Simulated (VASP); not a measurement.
Level of theory: LDA (Ceperley-Alder, Perdew-Zunger), VASP's LDA PAW potentials (set 64) (plane waves; VASP).

Input for VASP

File KPOINTS:
```
Automatic mesh
0
Gamma
12 12 1
0 0 0
```

POSCAR:
```
PtTe2 monolayer
1.0
  3.9385585866   0.0000000000   0.0000000000
 -1.9692792932   3.4108914554   0.0000000000
  0.0000000000   0.0000000000  18.9146129789
Te Pt
2 1
Cart
  1.9692812626   1.1369626815   8.0823877488
 -0.0000019692   2.2739287739  10.8322252301
  0.0000000000   0.0000000000   9.4573064894
```

### INCAR
```
SYSTEM = PtTe2 monolayer
PREC = Normal
ENCUT = 400
EDIFF = 1E-6
NELM = 100
ALGO = Normal
LREAL = .FALSE.
LASPH = .TRUE.
ISMEAR = 1
SIGMA = 0.1
LMAXMIX = 6
LWAVE = .FALSE.
LCHARG = .FALSE.
NELMIN = 4
LVHAR = .TRUE.
LORBIT = 11
```

POTCAR, in this order: Te Pt (LDA.64 set). Program: vasp_std. Read from the step before: WAVECAR.

Q: Estimate the energy per atom (σ→0).

A: 
```
Quantity                        Value
---------------------  --------------
energy per atom (σ→0)  -5.322 eV/atom
```

File OSZICAR:
```
       N       E                     dE             d eps       ncg     rms          rms(c)
DAV:   1    -0.159661195561E+02   -0.15966E+02   -0.83025E-03   612   0.163E+00    0.103E-02
DAV:   2    -0.159661135488E+02    0.60073E-05   -0.11026E-06   586   0.113E-02    0.453E-03
DAV:   3    -0.159661173903E+02   -0.38415E-05   -0.18375E-07   509   0.539E-03    0.246E-03
DAV:   4    -0.159661204292E+02   -0.30389E-05   -0.50356E-08   509   0.288E-03    0.566E-04
DAV:   5    -0.159661205606E+02   -0.13138E-06   -0.11216E-08   404   0.110E-03
   1 F= -.15966121E+02 E0= -.15966256E+02  d E =0.406968E-03
```

The cell is a sheet with vacuum, built from PtTe2 (1T layered).
